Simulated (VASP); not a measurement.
Consider the following.

```
CELL_PARAMETERS angstrom
      3.99136     0.00000     0.00000
     -1.99568     3.45662     0.00000
      0.00000     0.00000     6.58481
ATOMIC_POSITIONS crystal
  Be 0.66667 0.33333 0.50059
  Be 0.33333 0.66667 0.00059
  Te 0.66667 0.33333 0.87441
  Te 0.33333 0.66667 0.37441
```

Method: r2SCAN meta-GGA, VASP's PBE PAW potentials (set 64) (plane waves; VASP). Numerical set-up: 400 eV cut-off, 7×7×4 Γ-centred mesh, tetrahedra with Blöchl corrections, potentials Be Te.

Unless said otherwise, spin-orbit coupling is left out, though it shifts the bands of the heavy elements here.

Problem. Tabulate the total density of states (states/eV per cell) against energy (eV; zero at the valence-band maximum or, without a gap, the Fermi level).

Solution. 
(E (eV), DOS (states/eV)): (-9.89, 0.00); (-9.22, 0.00); (-8.55, 0.00); (-7.88, 0.00); (-7.21, 0.00); (-6.54, 0.00); (-5.87, 0.00); (-5.31, 2.34); (-4.64, 2.05); (-3.97, 1.68); (-3.30, 2.30); (-2.63, 2.89); (-1.96, 5.14); (-1.29, 2.26); (-0.62, 0.70); (0.05, 0.00); (0.72, 0.00); (1.39, 0.00); (1.94, 0.00); (2.61, 0.03); (3.28, 2.47); (3.95, 2.27); (4.62, 3.73)
Only 12 bands were computed, 8 filled and 4 empty, so the upper conduction-band values can lack states from higher bands, and the table stops there.

Within 2 eV below the valence-band maximum the largest weight inside VASP's projection spheres is Te p, then Be p.

The structure comes from a computed database's BeTe entry (P6_3mc); how it stands against other phases isn't given here. It was relaxed first.
